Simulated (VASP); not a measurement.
# CuW: single point with PBE

Crystal: CuW.

```
Cu W
1.0
     3.62110    0.00000    0.00000
     0.00000    3.62110    0.00000
     0.00000    0.00000    4.57557
Cu W
2 2
Direct
  0.00000 0.50000 0.23510
  0.50000 0.00000 0.76490
  0.00000 0.00000 0.00000
  0.50000 0.50000 0.00000
```

The cell was built by a generator and needn't be a form met in nature.

```json
{
 "Program": "VASP 6.6.1",
 "Task": "single point",
 "Functional": "PBE",
 "Potentials or basis": "VASP PAW PBE potentials, release 64 (Cu, W_sv)",
 "Cutoff": "520 eV",
 "k mesh": "6 × 6 × 4",
 "Occupations": "gaussian, width 0.1 eV",
 "Spin": "no spin polarisation",
 "Dipole correction": "no",
 "Further INCAR settings": "ALGO = Fast; EDIFF = 1e-06; NBANDS = 33"
}
```

The pressure is 117.2 GPa and the largest force is 15.697 eV/Å. The band gap on the k mesh is none (metal or under the smearing width).

Forces in eV/Å, atoms in the order of the input:
```
Cu    0.000   0.000  15.697
Cu    0.000   0.000 -15.697
W     0.000   0.000   0.000
W     0.000   0.000   0.000
```

Stress tensor (GPa, compression positive):
```
134.21   0.00   0.00
  0.00 134.21   0.00
  0.00   0.00  83.24
```

Levels at points of the mesh, in eV from the Fermi level:
| k point | band 23 | band 24 | band 25 | band 26 | band 27 | band 28 |
| --- | --- | --- | --- | --- | --- | --- |
| (0.00, 0.00, 0.00) | -1.94 | -1.78 | 1.40 | 1.94 | 2.37 | 2.37 |
| (0.50, 0.00, 0.00) | -0.63 | -0.63 | -0.49 | -0.49 | 0.53 | 0.53 |
| (0.50, 0.50, 0.00) | -0.56 | -0.56 | 0.43 | 0.43 | 1.77 | 1.77 |
| (0.00, 0.00, 0.50) | -2.50 | -1.76 | -0.53 | 2.38 | 2.38 | 2.54 |
| (0.50, 0.00, 0.50) | -0.63 | -0.63 | 0.03 | 0.03 | 0.47 | 0.47 |
| (0.50, 0.50, 0.50) | 0.01 | 0.01 | 0.68 | 0.68 | 1.06 | 1.06 |

It took 36 s on 1 thread of Intel(R) Xeon(R) 6975P-C (Granite Rapids), on a shared host, peak memory 0.19 GiB.

Caveat: the pressure on the cell as given is tens of GPa; forces of over 1 eV/Å show positions far from the minimum, so gaps and moduli don't describe the material at rest. Spin-orbit coupling is left out, which matters for the levels of W.
